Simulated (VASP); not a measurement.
# Mg2TeS (P4/mmm) in VASP: single point with PBE0

Aim: the single point of Mg2TeS with PBE0.

Everything below comes from runs of VASP 6.6.1. Logs are shortened: lines on timing, memory, paths and dates and some standing lists are left out, and cuts for length are marked.

## (1) The crystal as given

The structure is tetragonal, space group P4/mmm (No. 123). Conventional cell: a = 3.988 Å, b = 3.988 Å, c = 5.592 Å, α = 90.00°, β = 90.00°, γ = 90.00°. S (site symmetry 4/mmm) is surrounded by 6 Mg at 2.80 to 2.82 Å. Around Mg (site symmetry 4/mmm) lie 2 S at 2.80 Å and 4 Te at 2.82 Å. Mg (site symmetry 4/mmm) has 2 Te at 2.80 Å and 4 S at 2.82 Å as nearest neighbours. Te (site symmetry 4/mmm) has 6 Mg at 2.80 to 2.82 Å as nearest neighbours.

The cell was built by a generator and needn't be a form met in nature.

## (2) Single point, PBE0

POSCAR

```
Mg2TeS
1.0
    3.9881277433      0.0000000000      0.0000000000
    0.0000000000      3.9881277433      0.0000000000
    0.0000000000      0.0000000000      5.5917658309
S Mg Te
1 2 1
Direct
    0.0000000000      0.0000000000      0.0000000000
    0.0000000000      0.0000000000      0.5000000000
    0.5000000000      0.5000000000      0.0000000000
    0.5000000000      0.5000000000      0.5000000000
```

INCAR.step1

```
ALGO = Normal
EDIFF = 1E-5
ENCUT = 520
GGA = PE
ISIF = 2
ISMEAR = 0
LASPH = True
LREAL = False
LWAVE = True
NBANDS = 16
NELM = 100
PREC = Accurate
SIGMA = 0.01
```

INCAR.step2

```
AEXX = 0.25
ALGO = Normal
EDIFF = 1E-7
ENCUT = 520
GGA = PE
HFRCUT = -1
ISIF = 2
ISMEAR = 0
ISTART = 1
LASPH = True
LCHARG = True
LELF = True
LHFCALC = True
LREAL = False
LVHAR = True
LWAVE = False
NBANDS = 16
NELM = 100
PREC = Accurate
PRECFOCK = Normal
SIGMA = 0.01
```

KPOINTS

```
k-points
0
Gamma
  4 4 4
```

Potentials or basis: VASP PAW PBE potentials, release 64 (S, Mg, Te).

Launch:

```
$ cat potpaw_PBE.64/S/POTCAR potpaw_PBE.64/Mg/POTCAR potpaw_PBE.64/Te/POTCAR > POTCAR
$ cp INCAR.step1 INCAR
$ mpirun -np 1 vasp_std > vasp.out
$ cp INCAR.step2 INCAR
$ mpirun -np 1 vasp_std > vasp.out
```

OUTCAR:

```text
AEXX = 0.25
   EDIFF = 1E-7
   ENCUT = 520
   GGA = PE
   ISIF = 2
   ISMEAR = 0
   ISTART = 1
   LASPH = True
   LHFCALC = True
   LREAL = False
   NELM = 100
   PREC = Accurate
   PRECFOCK = Normal

 ion  position               nearest neighbor table
   1  0.000  0.000  0.000-   2 2.80   2 2.80   3 2.82   3 2.82   3 2.82   3 2.82
   2  0.000  0.000  0.500-   1 2.80   1 2.80   4 2.82   4 2.82   4 2.82   4 2.82
   3  0.500  0.500  0.000-   4 2.80   4 2.80   1 2.82   1 2.82   1 2.82   1 2.82
   4  0.500  0.500  0.500-   3 2.80   3 2.80   2 2.82   2 2.82   2 2.82   2 2.82

  LATTYP: Found a simple tetragonal cell.
 ALAT       =     3.9881277433
 C/A-ratio  =     1.4021029894

  Lattice vectors:

 A1 = (   3.9881277433,   0.0000000000,   0.0000000000)
 A2 = (   0.0000000000,   3.9881277433,   0.0000000000)
 A3 = (   0.0000000000,   0.0000000000,   5.5917658309)

Analysis of symmetry for initial positions (statically):
=====================================================================
 Subroutine PRICEL returns:
 Original cell was already a primitive cell.

 Routine SETGRP: Setting up the symmetry group for a
 simple tetragonal supercell.

 Subroutine GETGRP returns: Found 16 space group operations
 (whereof 16 operations were pure point group operations)
 out of a pool of 16 trial point group operations.

The static configuration has the point symmetry D_4h.

Analysis of symmetry for dynamics (positions and initial velocities):
=====================================================================
 Subroutine PRICEL returns:
 Original cell was already a primitive cell.

 Routine SETGRP: Setting up the symmetry group for a
 simple tetragonal supercell.

 Subroutine GETGRP returns: Found 16 space group operations
 (whereof 16 operations were pure point group operations)
 out of a pool of 16 trial point group operations.

The dynamic configuration has the point symmetry D_4h.

 Subroutine INISYM returns: Found 16 space group operations
 (whereof 16 operations are pure point group operations),
 and found     1 'primitive' translations

----------------------------------------------------------------------------------------

                                     Primitive cell

  volume of cell :      88.9379

  direct lattice vectors                    reciprocal lattice vectors
     3.988127743  0.000000000  0.000000000     0.250744225  0.000000000  0.000000000
     0.000000000  3.988127743  0.000000000     0.000000000  0.250744225  0.000000000
     0.000000000  0.000000000  5.591765831     0.000000000  0.000000000  0.178834384

  length of vectors
     3.988127743  3.988127743  5.591765831     0.250744225  0.250744225  0.178834384

  position of ions in fractional coordinates (direct lattice)
     0.000000000  0.000000000  0.000000000
     0.000000000  0.000000000  0.500000000
     0.500000000  0.500000000  0.000000000
     0.500000000  0.500000000  0.500000000

  ion indices of the primitive-cell ions
   primitive index   ion index
                 1           1
                 2           2
                 3           3
                 4           4

----------------------------------------------------------------------------------------

 KPOINTS: k-points

Automatic generation of k-mesh.
 Grid dimensions read from file:
 generate k-points for:    4    4    4

 Generating k-lattice:

  Cartesian coordinates                     Fractional coordinates (reciprocal lattice)
     0.062686056  0.000000000  0.000000000     0.250000000  0.000000000  0.000000000
     0.000000000  0.062686056  0.000000000     0.000000000  0.250000000  0.000000000
     0.000000000  0.000000000  0.044708596     0.000000000  0.000000000  0.250000000

  Length of vectors
     0.062686056  0.062686056  0.044708596

  Shift w.r.t. Gamma in fractional coordinates (k-lattice)
     0.000000000  0.000000000  0.000000000

 Subroutine IBZKPT returns following result:
 ===========================================

 Found     18 irreducible k-points:

 Following reciprocal coordinates:
            Coordinates               Weight
  0.000000  0.000000  0.000000      1.000000
  0.250000  0.000000  0.000000      4.000000
  0.500000  0.000000  0.000000      2.000000
  0.250000  0.250000  0.000000      4.000000
  0.500000  0.250000  0.000000      4.000000
  0.500000  0.500000  0.000000      1.000000
[... 10 lines left out ...]
  0.500000  0.250000  0.500000      4.000000
  0.500000  0.500000  0.500000      1.000000
   k-points           NKPTS =     18   k-points in BZ     NKDIM =     64   number of bands    NBANDS=     16
   number of dos      NEDOS =    301   number of ions     NIONS =      4
   total plane-waves  NPLWV =  37800
   dimension x,y,z NGX =    30 NGY =   30 NGZ =   42
   dimension x,y,z NGXF=    60 NGYF=   60 NGZF=   84
   ions per type =               1   2   1
   NGX,Y,Z   is equivalent  to a cutoff of  12.51, 12.51, 12.49 a.u.
   NGXF,Y,Z  is equivalent  to a cutoff of  25.01, 25.01, 24.97 a.u.
 SYSTEM =  unknown system
   PREC   = accura    normal or accurate (medium, high low for compatibility)
   ISTART =      1    job   : 0-new  1-cont  2-samecut
   ICHARG =      0    charge: 1-file 2-atom 10-const
   ISPIN  =      1    spin polarized calculation?
   LNONCOLLINEAR =      F non collinear calculations
   LSORBIT =      F    spin-orbit coupling
   LASPH  =      T    aspherical Exc in radial PAW
   ENCUT  =  520.0 eV  38.22 Ry    6.18 a.u.   7.42  7.42 10.40*2*pi/ulx,y,z
   NELM   =    100;   NELMIN=  2; NELMDL=  0     # of ELM steps
   EDIFF  = 0.1E-06   stopping-criterion for ELM
   LREAL  =      F    real-space projection
   EDIFFG = 0.1E-05   stopping-criterion for IOM
   NSW    =      0    number of steps for IOM
   IBRION =     -1    ionic relax: 0-MD 1-quasi-New 2-CG
   NFREE  =      0    steps in history (QN), initial steepest desc. (CG)
   ISIF   =      2    stress and relaxation
   ISYM   =      3    0-nonsym 1-usesym 2-fastsym
   POTIM  = 0.5000    time-step for ionic-motion
   TEBEG  =    0.0;   TEEND  =   0.0 temperature during run
   PSTRESS=    0.0 pullay stress
   NELECT =      16.0000    total number of electrons
   NUPDOWN=      -1.0000    fix difference up-down
   EMIN   =  10.00;   EMAX   =-10.00  energy-range for DOS
   EFERMI =   0.00;   METHOD = LEGACY
   ISMEAR =     0;   SIGMA  =   0.01  broadening in eV -4-tet -1-fermi 0-gaus
   EFERMI_NEDOS =   21; number of points for ismear=-14 and -15
   IALGO  =     38    algorithm
   IMIX   =      1    mixing-type and parameters
     AMIX     =   0.40;   BMIX     =  1.00
     AMIX_MAG =   1.60;   BMIX_MAG =  1.00
  volume/ion in A,a.u.               =      22.23       150.05
  Fermi-wavevector in a.u.,A,eV,Ry     =   0.924171  1.746430 11.620634  0.854093
  Thomas-Fermi vector in A             =   2.049888
   LORBIT       =      0    0 simple, 1 ext, 2 COOP (PROOUT), +10 PAW based schemes
   GGA     = PE    functional components
   LHFCALC =     T    Hartree Fock is set to
   PRECFOCK=normal    Normal, Fast or Accurate (Low or Medium for compatibility)
   ENCUT4O =  -1.0   cutoff for four orbital integrals eV
   NKREDX  =     1    reduce k-point grid by
   NKREDY  =     1    reduce k-point grid by
   NKREDZ  =     1    reduce k-point grid by
   AEXX    =    0.2500 exact exchange contribution
   HFSCREEN=    0.0000 screening length (either q_TF or 0.3 A-1)
   HFSCREENC=   0.0000 screening length for correlation (either q_TF or 0.3 A-1)
   ENCUTFOCK=  -1.0 apply spherical cutoff to Coloumb kernel
   IVDW    =     0    specifies the selected vdW correction
   LEPSILON=     F    determine dielectric tensor
   LRPA    =     F    only Hartree local field effects (RPA)
 non-spin polarized calculation
 Gauss-broadening in eV      SIGMA  =   0.01
  energy-cutoff  :      520.00
  volume of cell :       88.94
 maximum number of plane-waves:      2429
 NGX is ok and might be reduce to    30
  NGX = 24; NGY = 24; NGZ = 32

 number of electron      16.0000003 magnetization

 Free energy of the ion-electron system (eV)
  ---------------------------------------------------
  ext. energy  EPLUGINS =         0.00000000
  ---------------------------------------------------
  free energy    TOTEN  =       -17.76402965 eV

  energy without entropy =      -17.76402965  energy(sigma->0) =      -17.76402965

 E-fermi :   3.3311     XC(G=0):  -7.3333

 val. band max:        3.2067990898   @ k =   0.0000   0.0000   0.0000
 cond. band min:       5.6092553709   @ k =   0.5000   0.5000   0.0000
 fundamental gap:      2.4024562811
 Fermi energy:         3.3311189759

 k-point     1 :       0.0000    0.0000    0.0000
  band No.  band energies     occupation
      1     -10.0651      2.00000
      2      -8.2608      2.00000
      3      -1.3022      2.00000
      4       1.2249      2.00000
      5       1.2249      2.00000
      6       3.1310      2.00000
[... 8 lines left out ...]
     15      14.2473      0.00000
     16      14.4258      0.00000

 k-point     2 :       0.2500    0.0000    0.0000
  band No.  band energies     occupation
      1      -9.7483      2.00000
      2      -8.2049      2.00000
      3      -0.7806      2.00000
      4      -0.3675      2.00000
      5       1.0888      2.00000
      6       1.5936      2.00000
[... 8 lines left out ...]
     15      12.3702      0.00000
     16      13.3521      0.00000

 k-point     3 :       0.5000    0.0000    0.0000
  band No.  band energies     occupation
      1      -9.3019      2.00000
      2      -8.2494      2.00000
      3      -1.3059      2.00000
      4      -0.3604      2.00000
      5       0.6186      2.00000
      6       0.6487      2.00000
[... 8 lines left out ...]
     15      11.8337      0.00000
     16      12.8979      0.00000

 k-point     4 :       0.2500    0.2500    0.0000
  band No.  band energies     occupation
      1      -9.4847      2.00000
      2      -8.0767      2.00000
      3      -0.3187      2.00000
      4      -0.3038      2.00000
      5       0.3306      2.00000
      6       0.6336      2.00000
[... 8 lines left out ...]
     15      12.2024      0.00000
     16      13.7667      0.00000

 k-point     5 :       0.5000    0.2500    0.0000
  band No.  band energies     occupation
      1      -9.1603      2.00000
      2      -7.9656      2.00000
      3      -1.1939      2.00000
      4      -0.5286      2.00000
      5       0.8992      2.00000
      6       0.9587      2.00000
[... 8 lines left out ...]
     15      14.0821      0.00000
     16      14.7991      0.00000

 k-point     6 :       0.5000    0.5000    0.0000
  band No.  band energies     occupation
      1      -9.0065      2.00000
      2      -7.6210      2.00000
      3      -1.3396      2.00000
      4      -1.3396      2.00000
      5       1.2033      2.00000
      6       1.3624      2.00000
[... 8 lines left out ...]
     15      15.2533      0.00000
     16      16.9004      0.00000
[... 153 lines left out ...]
 k-point    15 :       0.5000    0.0000    0.5000
  band No.  band energies     occupation
      1      -9.2472      2.00000
      2      -8.1518      2.00000
      3      -2.2827      2.00000
      4      -1.8855      2.00000
      5       2.2199      2.00000
      6       2.4468      2.00000
[... 8 lines left out ...]
     15      12.6735      0.00000
     16      12.7623      0.00000

 k-point    16 :       0.2500    0.2500    0.5000
  band No.  band energies     occupation
      1      -9.2920      2.00000
      2      -8.2643      2.00000
      3      -0.9503      2.00000
      4      -0.7966      2.00000
      5       0.5192      2.00000
      6       0.7569      2.00000
[... 8 lines left out ...]
     15      11.9618      0.00000
     16      12.6746      0.00000

 k-point    17 :       0.5000    0.2500    0.5000
  band No.  band energies     occupation
      1      -9.1179      2.00000
      2      -7.8806      2.00000
      3      -1.7084      2.00000
      4      -1.3265      2.00000
      5       0.8720      2.00000
      6       0.9120      2.00000
[... 8 lines left out ...]
     15      13.0269      0.00000
     16      14.0007      0.00000

 k-point    18 :       0.5000    0.5000    0.5000
  band No.  band energies     occupation
      1      -8.9753      2.00000
      2      -7.5509      2.00000
      3      -0.5579      2.00000
      4      -0.5579      2.00000
      5      -0.0254      2.00000
      6      -0.0254      2.00000
[... 8 lines left out ...]
     15      12.6991      0.00000
     16      12.6991      0.00000

------------------------ aborting loop because EDIFF is reached ----------------------------------------

  FORCE on cell =-STRESS in cart. coord.  units (eV):
  Direction    XX          YY          ZZ          XY          YZ          ZX
  --------------------------------------------------------------------------------------
  -------------------------------------------------------------------------------------
  Total       -0.3114930     -0.3114930     -0.5081981      0.0000000      0.0000000     -0.0000000
  in kB       -5.6114079     -5.6114079     -9.1549612      0.0000000      0.0000000     -0.0000000
  external PRESSURE =      -6.7925923 kB  Pullay stress =       0.0000000 kB

 VOLUME and BASIS-vectors are now :
 -----------------------------------------------------------------------------
  energy-cutoff  :      520.00
  volume of cell :       88.94
      direct lattice vectors                 reciprocal lattice vectors
     3.988127743  0.000000000  0.000000000     0.250744225  0.000000000  0.000000000
     0.000000000  3.988127743  0.000000000     0.000000000  0.250744225  0.000000000
     0.000000000  0.000000000  5.591765831     0.000000000  0.000000000  0.178834384

 POSITION                                       TOTAL-FORCE (eV/Angst)
 -----------------------------------------------------------------------------------
      0.00000      0.00000      0.00000         0.000000      0.000000      0.000000
      0.00000      0.00000      2.79588         0.000000      0.000000      0.000000
      1.99406      1.99406      0.00000         0.000000      0.000000      0.000000
      1.99406      1.99406      2.79588         0.000000      0.000000      0.000000
 -----------------------------------------------------------------------------------
    total drift:                               -0.000000      0.000000      0.000000

  FREE ENERGIE OF THE ION-ELECTRON SYSTEM (eV)
  ---------------------------------------------------
  free  energy   TOTEN  =       -17.7640296479 eV

  energy  without entropy=      -17.7640296479  energy(sigma->0) =      -17.76402965
```

Wall time 47 min (1 thread of Intel Xeon Platinum 8375C at 2.90GHz (Ice Lake), shared host); peak memory 0.23 GiB.

Results:

```yaml
Free_energy: -17.7640 eV
Pressure: -0.7 GPa
Band_gap_on_the_k_mesh: 2.40 eV, indirect (least direct gap 2.74 eV)
```

Caveat: the PAW data sets were made with another functional, which shifts forces and pressure a little; spin-orbit coupling is left out, which moves the levels of the heavy elements. A k mesh can miss the band edges.
